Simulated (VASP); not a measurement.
Output of a VASP run:

File OSZICAR:
```
       N       E                     dE             d eps       ncg     rms          rms(c)
DAV:   1     0.319125800502E+02    0.31913E+02   -0.38847E+03  9000   0.819E+02
DAV:   2    -0.884415949268E+01   -0.40757E+02   -0.38262E+02  8240   0.185E+02
DAV:   3    -0.930100344817E+01   -0.45684E+00   -0.45634E+00 12128   0.261E+01
DAV:   4    -0.930338712543E+01   -0.23837E-02   -0.23828E-02 10304   0.133E+00
DAV:   5    -0.930340187437E+01   -0.14749E-04   -0.14747E-04 12544   0.681E-02    0.171E+01
DAV:   6    -0.887179594895E+01    0.43161E+00   -0.80912E-01  9672   0.126E+01    0.737E+00
DAV:   7    -0.877578845033E+01    0.96007E-01   -0.31492E-01 11048   0.737E+00    0.150E+00
DAV:   8    -0.876988999337E+01    0.58985E-02   -0.23911E-03  9128   0.772E-01    0.434E-01
DAV:   9    -0.876914622006E+01    0.74377E-03   -0.80848E-04 11200   0.465E-01    0.125E-02
DAV:  10    -0.876915266035E+01   -0.64403E-05   -0.48432E-06 11176   0.209E-02    0.481E-03
DAV:  11    -0.876915264164E+01    0.18711E-07   -0.76721E-08  6664   0.289E-03
   1 F= -.87691526E+01 E0= -.87690503E+01  d E =-.306989E-03
```

File OUTCAR:
```
------------------------ aborting loop because EDIFF is reached ----------------------------------------
  FORCE on cell =-STRESS in cart. coord.  units (eV):
  Direction    XX          YY          ZZ          XY          YZ          ZX
  --------------------------------------------------------------------------------------
  Total        2.9582765      2.0190493      2.2621391      0.0000000      0.0000000     -0.0000000
  in kB      349.5785841    238.5904115    267.3162515      0.0000000      0.0000000     -0.0000000
  external PRESSURE =     285.1617490 kB  Pullay stress =       0.0000000 kB
  volume of cell :       13.56
      direct lattice vectors                 reciprocal lattice vectors
     0.000000000  1.913030000  1.900681000    -0.268180060  0.261365478  0.263063607
     1.864419000  0.000000000  1.900681000     0.268180060 -0.261365478  0.263063607
     1.864419000  1.913030000  0.000000000     0.268180060  0.261365478 -0.263063607
 POSITION                                       TOTAL-FORCE (eV/Angst)
 -----------------------------------------------------------------------------------
      0.00000      0.00000      0.00000         0.000000      0.000000      0.000000
 -----------------------------------------------------------------------------------
    total drift:                                0.000000     -0.000000      0.000000
  FREE ENERGIE OF THE ION-ELECTRON SYSTEM (eV)
  ---------------------------------------------------
  free  energy   TOTEN  =        -8.7691526416 eV

  energy  without entropy=       -8.7688456531  energy(sigma->0) =       -8.76905031
```
(Selected blocks of OUTCAR.)

### POSCAR
```
Ir
1
    0.0000000000     1.9130300000     1.9006810000
    1.8644190000     0.0000000000     1.9006810000
    1.8644190000     1.9130300000     0.0000000000
Ir
1
Direct
  0.0000000000   0.0000000000   0.0000000000
```

Reconstruct the remaining input files.

Several could match; the one computed here: the input of the run itself, PBE GGA, plane waves, VASP's PBE PAW potentials (set 64).

File KPOINTS:
```
Automatic mesh
0
Gamma
15 15 15
0 0 0
```

### INCAR
```
SYSTEM = Ir
PREC = Accurate
ENCUT = 400
EDIFF = 1E-6
NELM = 100
ALGO = Normal
LREAL = .FALSE.
LASPH = .TRUE.
ISMEAR = 1
SIGMA = 0.1
GGA = PE
LMAXMIX = 6
LWAVE = .FALSE.
LCHARG = .FALSE.
ISIF = 2
```

POTCAR, in this order: Ir (PBE.64 set). Program: vasp_std.

The compound is Ir in the fcc structure. The cell was not relaxed at this level; the lattice is compressed and strained from cubic to face-centred orthorhombic.
